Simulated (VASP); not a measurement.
All values below come from B3LYP hybrid, VASP's PBE PAW potentials (set 64) (plane waves; VASP 6.6.1).

Input for VASP

File POSCAR:
```
BeO
1
    2.6942800000     0.0000000000     0.0000000000
   -1.3471400000     2.3333150000     0.0000000000
    0.0000000000     0.0000000000     4.3760200000
Be O
2 2
Direct
  0.3306250000   0.6657250000  -0.0064530000
  0.6766870000   0.3464000000   0.5004210000
  0.3242790000   0.6611880000   0.3779190000
  0.6684100000   0.3266870000   0.8831140000
```

**INCAR**
```
LASPH=.TRUE.
GGA=B3
SYSTEM=BeO
AEXX=0.2
EDIFF=1E-6
ENCUT=400
LHFCALC=.TRUE.
HFRCUT=-1
PRECFOCK=Fast
NELM=100
ALGO=Normal   ! blocked Davidson
SIGMA=0.01   ! width (eV)
AGGAC=0.81
LCHARG=.FALSE.
LWAVE=.FALSE.
PREC=Accurate
ISMEAR=0   ! Gaussian
LREAL=.FALSE.   ! projection in real space or not
ISIF=2
ISYM=3
AGGAX=0.72
ALDAC=0.19
```

### KPOINTS
```
Automatic mesh
0
Gamma
4 4 4
0 0 0
```

POTCAR, in this order: Be O (PBE.64 set). Program: vasp_std.

Output of the run:

**OUTCAR**
```
 ion  position               nearest neighbor table
   1  0.331  0.666  0.994-   4 1.62   4 1.62   4 1.65   3 1.68
   2  0.677  0.346  0.500-   3 1.60   3 1.65   4 1.68   3 1.69
   3  0.324  0.661  0.378-   2 1.60   2 1.65   1 1.68   2 1.69
   4  0.668  0.327  0.883-   1 1.62   1 1.62   1 1.65   2 1.68
  LATTYP: Found a hexagonal cell.
 ALAT       =     2.6942800000
 C/A-ratio  =     1.6241890227
 Subroutine PRICEL returns:
 Original cell was already a primitive cell.
 Subroutine GETGRP returns: Found  1 space group operations
The static configuration has the point symmetry C_1 .
The dynamic configuration has the point symmetry C_1 .
 Subroutine INISYM returns: Found  1 space group operations
 Subroutine IBZKPT returns following result:
 Found     36 irreducible k-points:

 Following reciprocal coordinates:
            Coordinates               Weight
  0.000000  0.000000  0.000000      1.000000
  0.250000  0.000000  0.000000      2.000000
  0.000000  0.250000  0.000000      2.000000
 -0.250000  0.250000  0.000000      2.000000
  0.500000  0.000000  0.000000      1.000000
  0.000000  0.500000  0.000000      1.000000
  0.500000  0.500000  0.000000      1.000000
  0.250000  0.250000  0.000000      2.000000
 -0.250000  0.500000  0.000000      2.000000
  0.500000  0.250000  0.000000      2.000000
  0.000000  0.000000  0.250000      2.000000
  0.250000  0.000000  0.250000      2.000000
  0.000000  0.250000  0.250000      2.000000
 -0.250000  0.250000  0.250000      2.000000
 -0.250000  0.000000  0.250000      2.000000
  0.000000 -0.250000  0.250000      2.000000
  0.250000 -0.250000  0.250000      2.000000
  0.500000  0.000000  0.250000      2.000000
  0.000000  0.500000  0.250000      2.000000
  0.500000  0.500000  0.250000      2.000000
  0.250000  0.250000  0.250000      2.000000
...
```

OSZICAR:
```
       N       E                     dE             d eps       ncg     rms          rms(c)
DAV:   1    -0.312176611567E+02   -0.31218E+02   -0.76564E+03   872   0.104E+03
DAV:   2    -0.107012865064E+03   -0.75795E+02   -0.72142E+02  1104   0.250E+02
DAV:   3    -0.109687496665E+03   -0.26746E+01   -0.26653E+01  1152   0.495E+01
DAV:   4    -0.109706775633E+03   -0.19279E-01   -0.19269E-01  1040   0.479E+00
DAV:   5    -0.360120186815E+02    0.73695E+02   -0.75559E-01  1064   0.966E+00    0.103E+01
DAV:   6    -0.326981326016E+02    0.33139E+01   -0.80592E+00  1008   0.271E+01    0.319E+00
DAV:   7    -0.329083605727E+02   -0.21023E+00   -0.11502E+00  1076   0.940E+00    0.262E+00
DAV:   8    -0.328721921048E+02    0.36168E-01   -0.22418E-02  1112   0.182E+00    0.147E+00
DAV:   9    -0.328571943278E+02    0.14998E-01   -0.29080E-02  1052   0.174E+00    0.727E-01
DAV:  10    -0.328544827139E+02    0.27116E-02   -0.25837E-03  1116   0.535E-01    0.417E-01
DAV:  11    -0.328532722010E+02    0.12105E-02   -0.48797E-04  1084   0.229E-01    0.255E-01
DAV:  12    -0.328529258889E+02    0.34631E-03   -0.23634E-04  1104   0.156E-01    0.158E-01
DAV:  13    -0.328528305884E+02    0.95301E-04   -0.61995E-05  1076   0.893E-02    0.963E-02
DAV:  14    -0.328528040159E+02    0.26572E-04   -0.23061E-05  1108   0.577E-02    0.578E-02
DAV:  15    -0.328527979922E+02    0.60237E-05   -0.88874E-06  1060   0.356E-02    0.347E-02
DAV:  16    -0.328527972072E+02    0.78497E-06   -0.32486E-06  1096   0.212E-02
   1 F= -.32852797E+02 E0= -.32852797E+02  d E =-.877041E-33
```

OUTCAR:
```
------------------------ aborting loop because EDIFF is reached ----------------------------------------
  FORCE on cell =-STRESS in cart. coord.  units (eV):
  Direction    XX          YY          ZZ          XY          YZ          ZX
  --------------------------------------------------------------------------------------
  Total       -0.6992429     -0.8002500     -0.9945115      0.2419161     -0.0845110     -0.0312949
  in kB      -40.7233250    -46.6058960    -57.9195250     14.0889925     -4.9218503     -1.8225876
  external PRESSURE =     -48.4162487 kB  Pullay stress =       0.0000000 kB
  volume of cell :       27.51
      direct lattice vectors                 reciprocal lattice vectors
     2.694280000  0.000000000  0.000000000     0.371156673  0.214287398  0.000000000
    -1.347140000  2.333315000  0.000000000     0.000000000  0.428574796  0.000000000
     0.000000000  0.000000000  4.376020000     0.000000000  0.000000000  0.228518151
 POSITION                                       TOTAL-FORCE (eV/Angst)
 -----------------------------------------------------------------------------------
     -0.00603      1.55335      4.34778         0.176324     -0.147133      0.647628
      1.35653      0.80826      2.18985        -0.284297     -0.475267     -0.168697
     -0.01701      1.54276      1.65378         0.350207      0.390628      0.185006
      1.36079      0.76226      3.86452        -0.242234      0.231771     -0.663937
 -----------------------------------------------------------------------------------
    total drift:                                0.000376     -0.000268     -0.010545
  FREE ENERGIE OF THE ION-ELECTRON SYSTEM (eV)
  ---------------------------------------------------
  free  energy   TOTEN  =       -32.8527972072 eV

  energy  without entropy=      -32.8527972072  energy(sigma->0) =      -32.85279721

  exchange ACFDT corr.  =         0.00000000  see jH, gK, PRB 81, 115126
```
(Selected blocks of OUTCAR.)

OUTCAR:
```
 val. band max:        2.5398297555   @ k =   0.0000   0.0000   0.0000

 cond. band min:      12.5356506283   @ k =   0.0000   0.0000   0.0000


 Fermi energy:         2.6215488420

 k-point     1 :       0.0000    0.0000    0.0000
  band No.  band energies     occupation
      1     -17.5245      2.00000
      2     -15.5980      2.00000
      3      -4.1487      2.00000
      4       1.1097      2.00000
      5       1.3246      2.00000
      6       2.1858      2.00000
      7       2.3745      2.00000
      8       2.5398      2.00000
      9      12.5357      0.00000
     10      16.6226      0.00000
     11      19.0903      0.00000
     12      19.2761      0.00000

 k-point     2 :       0.2500    0.0000    0.0000
  band No.  band energies     occupation
      1     -16.8171      2.00000
      2     -15.2792      2.00000
      3      -3.2372      2.00000
      4      -1.1734      2.00000
      5      -0.1179      2.00000
      6       0.3593      2.00000
      7       1.8304      2.00000
      8       1.9376      2.00000
      9      14.0894      0.00000
     10      17.4893      0.00000
     11      17.6907      0.00000
     12      20.1242      0.00000

 k-point     3 :       0.0000    0.2500    0.0000
  band No.  band energies     occupation
      1     -16.8119      2.00000
      2     -15.2668      2.00000
      3      -3.2280      2.00000
      4      -1.1575      2.00000
      5       0.0166      2.00000
      6       0.2501      2.00000
      7       1.7430      2.00000
      8       1.9033      2.00000
      9      14.1325      0.00000
     10      17.3577      0.00000
     11      17.7439      0.00000
     12      19.9611      0.00000

 k-point     4 :      -0.2500    0.2500    0.0000
  band No.  band energies     occupation
      1     -16.8145      2.00000
      2     -15.2631      2.00000
      3      -3.2331      2.00000
      4      -1.1587      2.00000
      5      -0.0173      2.00000
      6       0.2448      2.00000
...
```

At this cut-off the stress carries a Pulay error, which pulls relaxed volumes low.

The structure comes from a computed database's BeO entry; how it stands against other phases isn't given here. The cell was not relaxed at this level, atoms are displaced from their ideal sites. The k-mesh is coarse (spacing up to 0.67 per Å, 2π included), so the numbers may not be converged in it. The run is one of a series of settings (AEXX = 0.2, AGGAC = 0.81, AGGAX = 0.72, ALDAC = 0.19, GGA = B3, HFRCUT = -1, ISYM = 3, LHFCALC = .TRUE., PRECFOCK = Fast, KPOINTS 4×4×4 Γ-centred mesh against the base run), some of them coarse on purpose.
